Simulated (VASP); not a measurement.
Input:

```
Nb2CN
1.0
    0.00000     2.20331     2.20331
    2.20331     0.00000     2.20331
    8.84435     8.84435    -0.03112
Nb N C
4 2 2
Direct
  0.00015   0.00015   0.99989
  0.00000   0.00000   0.25000
  0.99985   0.99985   0.50011
  0.00000   0.00000   0.75000
  0.49692   0.49692   0.12731
  0.50308   0.50308   0.37269
  0.50277   0.50277   0.62292
  0.49723   0.49723   0.87708
```

Method: PBEsol GGA, VASP's PBE PAW potentials (set 64) (plane waves; VASP). Run with 520 eV cut-off, 13×13×4 Γ-centred mesh, tetrahedra with Blöchl corrections, potentials Nb_sv N C. Only 42 bands were computed for the 70 electrons, so the upper part of the empty Nb d states is missing: the fall of the DOS to zero near 3 eV is where the bands run out, not a gap.

Tabulate the total density of states (states/eV per cell) against energy (eV; zero at the valence-band maximum or, without a gap, the Fermi level).

```json
[
 {"E (eV)": "-9.96", "DOS (states/eV)": "0.00"},
 {"E (eV)": "-9.76", "DOS (states/eV)": "0.00"},
 {"E (eV)": "-9.66", "DOS (states/eV)": "0.00"},
 {"E (eV)": "-9.46", "DOS (states/eV)": "0.00"},
 {"E (eV)": "-9.26", "DOS (states/eV)": "0.00"},
 {"E (eV)": "-9.16", "DOS (states/eV)": "0.00"},
 {"E (eV)": "-8.96", "DOS (states/eV)": "0.00"},
 {"E (eV)": "-8.76", "DOS (states/eV)": "0.00"},
 {"E (eV)": "-8.56", "DOS (states/eV)": "0.14"},
 {"E (eV)": "-8.46", "DOS (states/eV)": "0.43"},
 {"E (eV)": "-8.26", "DOS (states/eV)": "1.03"},
 {"E (eV)": "-8.06", "DOS (states/eV)": "1.31"},
 {"E (eV)": "-7.96", "DOS (states/eV)": "1.52"},
 {"E (eV)": "-7.76", "DOS (states/eV)": "2.08"},
 {"E (eV)": "-7.56", "DOS (states/eV)": "2.97"},
 {"E (eV)": "-7.46", "DOS (states/eV)": "2.78"},
 {"E (eV)": "-7.26", "DOS (states/eV)": "1.87"},
 {"E (eV)": "-7.06", "DOS (states/eV)": "5.86"},
 {"E (eV)": "-6.87", "DOS (states/eV)": "1.52"},
 {"E (eV)": "-6.76", "DOS (states/eV)": "1.28"},
 {"E (eV)": "-6.57", "DOS (states/eV)": "5.69"},
 {"E (eV)": "-6.37", "DOS (states/eV)": "5.58"},
 {"E (eV)": "-6.27", "DOS (states/eV)": "8.56"},
 {"E (eV)": "-6.07", "DOS (states/eV)": "8.58"},
 {"E (eV)": "-5.87", "DOS (states/eV)": "6.60"},
 {"E (eV)": "-5.77", "DOS (states/eV)": "6.78"},
 {"E (eV)": "-5.57", "DOS (states/eV)": "5.86"},
 {"E (eV)": "-5.37", "DOS (states/eV)": "4.85"},
 {"E (eV)": "-5.27", "DOS (states/eV)": "4.38"},
 {"E (eV)": "-5.07", "DOS (states/eV)": "3.64"},
 {"E (eV)": "-4.87", "DOS (states/eV)": "7.42"},
 {"E (eV)": "-4.67", "DOS (states/eV)": "10.5"},
 {"E (eV)": "-4.57", "DOS (states/eV)": "8.38"},
 {"E (eV)": "-4.37", "DOS (states/eV)": "7.21"},
 {"E (eV)": "-4.17", "DOS (states/eV)": "5.25"},
 {"E (eV)": "-4.07", "DOS (states/eV)": "4.30"},
 {"E (eV)": "-3.87", "DOS (states/eV)": "2.30"},
 {"E (eV)": "-3.67", "DOS (states/eV)": "1.90"},
 {"E (eV)": "-3.57", "DOS (states/eV)": "1.83"},
 {"E (eV)": "-3.37", "DOS (states/eV)": "1.87"},
 {"E (eV)": "-3.17", "DOS (states/eV)": "1.86"},
 {"E (eV)": "-2.97", "DOS (states/eV)": "1.28"},
 {"E (eV)": "-2.87", "DOS (states/eV)": "0.81"},
 {"E (eV)": "-2.67", "DOS (states/eV)": "0.97"},
 {"E (eV)": "-2.47", "DOS (states/eV)": "1.35"},
 {"E (eV)": "-2.37", "DOS (states/eV)": "1.44"},
 {"E (eV)": "-2.17", "DOS (states/eV)": "1.43"},
 {"E (eV)": "-1.98", "DOS (states/eV)": "1.54"},
 {"E (eV)": "-1.88", "DOS (states/eV)": "1.65"},
 {"E (eV)": "-1.68", "DOS (states/eV)": "2.11"},
 {"E (eV)": "-1.48", "DOS (states/eV)": "2.15"},
 {"E (eV)": "-1.28", "DOS (states/eV)": "2.87"},
 {"E (eV)": "-1.18", "DOS (states/eV)": "2.57"},
 {"E (eV)": "-0.98", "DOS (states/eV)": "2.51"},
 {"E (eV)": "-0.78", "DOS (states/eV)": "2.68"},
 {"E (eV)": "-0.68", "DOS (states/eV)": "2.57"},
 {"E (eV)": "-0.48", "DOS (states/eV)": "2.65"},
 {"E (eV)": "-0.28", "DOS (states/eV)": "3.17"},
 {"E (eV)": "-0.18", "DOS (states/eV)": "3.15"},
 {"E (eV)": "0.02", "DOS (states/eV)": "3.32"},
 {"E (eV)": "0.22", "DOS (states/eV)": "3.81"},
 {"E (eV)": "0.32", "DOS (states/eV)": "4.20"},
 {"E (eV)": "0.52", "DOS (states/eV)": "4.21"},
 {"E (eV)": "0.72", "DOS (states/eV)": "4.41"},
 {"E (eV)": "0.92", "DOS (states/eV)": "4.11"},
 {"E (eV)": "1.02", "DOS (states/eV)": "4.90"},
 {"E (eV)": "1.22", "DOS (states/eV)": "4.86"},
 {"E (eV)": "1.42", "DOS (states/eV)": "5.52"},
 {"E (eV)": "1.52", "DOS (states/eV)": "6.31"},
 {"E (eV)": "1.72", "DOS (states/eV)": "6.40"},
 {"E (eV)": "1.92", "DOS (states/eV)": "6.05"},
 {"E (eV)": "2.02", "DOS (states/eV)": "6.22"},
 {"E (eV)": "2.22", "DOS (states/eV)": "5.84"},
 {"E (eV)": "2.42", "DOS (states/eV)": "5.11"},
 {"E (eV)": "2.62", "DOS (states/eV)": "3.36"},
 {"E (eV)": "2.72", "DOS (states/eV)": "3.64"},
 {"E (eV)": "2.92", "DOS (states/eV)": "1.78"},
 {"E (eV)": "3.12", "DOS (states/eV)": "0.00"},
 {"E (eV)": "3.21", "DOS (states/eV)": "0.00"},
 {"E (eV)": "3.41", "DOS (states/eV)": "0.00"}
]
```
Within 2 eV below the Fermi level the largest weight inside VASP's projection spheres is Nb d.

The structure was generated: Nb4C2N2 was put into an ordered model structure (R-3m), which need not be its known phase. It was relaxed first.
